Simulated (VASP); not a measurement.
VASP ran on this input.

**POSCAR**
```
Mg
1
    1.6371000000    -2.8355410000     0.0000000000
    1.6371000000     2.8355410000     0.0000000000
    0.0000000000     0.0000000000     5.3142000000
Mg
2
Cartesian
  0.3333330000   0.6666670000   0.2500000000
  0.6666670000   0.3333330000   0.7500000000
```

KPOINTS:
```
Automatic mesh
0
Gamma
10 10 5
0 0 0
```

**INCAR**
```
SYSTEM = Mg
PREC = Accurate
ENCUT = 400
EDIFF = 1E-6
NELM = 100
ALGO = Normal
LREAL = .FALSE.
LASPH = .TRUE.
ISMEAR = 1
SIGMA = 0.1
GGA = PE
LWAVE = .FALSE.
LCHARG = .FALSE.
ISIF = 2
```

POTCAR, in this order: Mg (PBE.64 set). Program: vasp_std.

Output of the run:

### standard output
```
 POSCAR found type information on POSCAR Mg
 POSCAR found :  1 types and       2 ions
 Reading from existing POTCAR
 Reading from existing POTCAR
 LDA part: xc-table for (Slater+PW92), standard interpolation

 -----------------------------------------------------------------------------
|                                                                             |
|           W    W    AA    RRRRR   N    N  II  N    N   GGGG   !!!           |
|           W    W   A  A   R    R  NN   N  II  NN   N  G    G  !!!           |
|           W    W  A    A  R    R  N N  N  II  N N  N  G       !!!           |
|           W WW W  AAAAAA  RRRRR   N  N N  II  N  N N  G  GGG   !            |
|           WW  WW  A    A  R   R   N   NN  II  N   NN  G    G                |
|           W    W  A    A  R    R  N    N  II  N    N   GGGG   !!!           |
|                                                                             |
|     The distance between some ions is very small. Please check the          |
|     nearest-neighbor list in the OUTCAR file.                               |
|     I HOPE YOU KNOW WHAT YOU ARE DOING!                                     |
|                                                                             |
 -----------------------------------------------------------------------------

 POSCAR, INCAR and KPOINTS ok, starting setup
 WAVECAR not read
 entering main loop
       N       E                     dE             d eps       ncg     rms          rms(c)
DAV:   1     0.374546277593E+02    0.37455E+02   -0.10913E+03  3024   0.372E+02
DAV:   2     0.314293238918E+02   -0.60253E+01   -0.58259E+01  4452   0.409E+01
DAV:   3     0.308002408681E+02   -0.62908E+00   -0.62116E+00  4230   0.165E+01
DAV:   4     0.307837638911E+02   -0.16477E-01   -0.16472E-01  5022   0.262E+00
DAV:   5     0.307836744200E+02   -0.89471E-04   -0.89470E-04  4626   0.176E-01    0.258E+01
DAV:   6     0.325459358195E+02    0.17623E+01   -0.68073E+00  4698   0.127E+01    0.493E+00
DAV:   7     0.326471256074E+02    0.10119E+00   -0.39480E-01  5070   0.335E+00    0.125E+00
DAV:   8     0.326600021193E+02    0.12877E-01   -0.75006E-02  4734   0.113E+00    0.494E-01
DAV:   9     0.326605105139E+02    0.50839E-03   -0.79478E-03  4200   0.441E-01    0.106E-01
DAV:  10     0.326602897430E+02   -0.22077E-03   -0.52245E-04  4170   0.143E-01    0.671E-02
DAV:  11     0.326603106986E+02    0.20956E-04   -0.12385E-04  4746   0.595E-02    0.283E-02
DAV:  12     0.326603085344E+02   -0.21642E-05   -0.26962E-05  3858   0.298E-02    0.381E-03
DAV:  13     0.326603046705E+02   -0.38639E-05   -0.12606E-06  4170   0.717E-03    0.217E-03
DAV:  14     0.326603033785E+02   -0.12920E-05   -0.22098E-07  1890   0.276E-03    0.146E-03
DAV:  15     0.326603029200E+02   -0.45853E-06   -0.41012E-08  1656   0.130E-03
   1 F= 0.32660303E+02 E0= 0.32660487E+02  d E =-.551993E-03
```

### OUTCAR
```
------------------------ aborting loop because EDIFF is reached ----------------------------------------
  FORCE on cell =-STRESS in cart. coord.  units (eV):
  Direction    XX          YY          ZZ          XY          YZ          ZX
  --------------------------------------------------------------------------------------
  Total       10.0009069     10.1868076     26.2749050    -12.0011230    -17.5561841     17.5653495
  in kB      324.7662825    330.8031631    853.2429448   -389.7206676   -570.1139643    570.4115981
  external PRESSURE =     502.9374635 kB  Pullay stress =       0.0000000 kB
  volume of cell :       49.34
      direct lattice vectors                 reciprocal lattice vectors
     1.637100000 -2.835541000  0.000000000     0.305418117 -0.176333194  0.000000000
     1.637100000  2.835541000  0.000000000     0.305418117  0.176333194  0.000000000
     0.000000000  0.000000000  5.314200000     0.000000000  0.000000000  0.188175078
 POSITION                                       TOTAL-FORCE (eV/Angst)
 -----------------------------------------------------------------------------------
      1.97043     -2.16887      0.25000       -35.169867     35.153095    -53.522006
      0.66667      0.33333      0.75000        35.169867    -35.153095     53.522006
 -----------------------------------------------------------------------------------
    total drift:                                0.000000     -0.000001     -0.000001
  FREE ENERGIE OF THE ION-ELECTRON SYSTEM (eV)
  ---------------------------------------------------
  free  energy   TOTEN  =        32.6603029200 eV

  energy  without entropy=       32.6608549127  energy(sigma->0) =       32.66048692
```
(Selected blocks of OUTCAR.)

**Question.** Read the log: what went wrong, and how is it fixed?

**Answer.** The cause: fractional coordinates stand under the word Cartesian. The run ends without an error. Against the sound run, the energy per atom (σ→0) rises by 17.817 eV/atom; the pressure rises by 52.57 GPa; the largest force rises by 73.057 eV/Å. To mend it, correct POSCAR.
File POSCAR:
```
Mg
1
    1.6371000000    -2.8355410000     0.0000000000
    1.6371000000     2.8355410000     0.0000000000
    0.0000000000     0.0000000000     5.3142000000
Mg
2
Direct
  0.3333330000   0.6666670000   0.2500000000
  0.6666670000   0.3333330000   0.7500000000
```
The mended run (PBE GGA, plane waves, VASP's PBE PAW potentials (set 64)) converges, and its OSZICAR ends with
```
   1 F= -.29738104E+01 E0= -.29728991E+01  d E =-.273391E-02
```

The compound is Mg in the hcp structure. The cell was not relaxed at this level, atoms are displaced from their ideal sites.
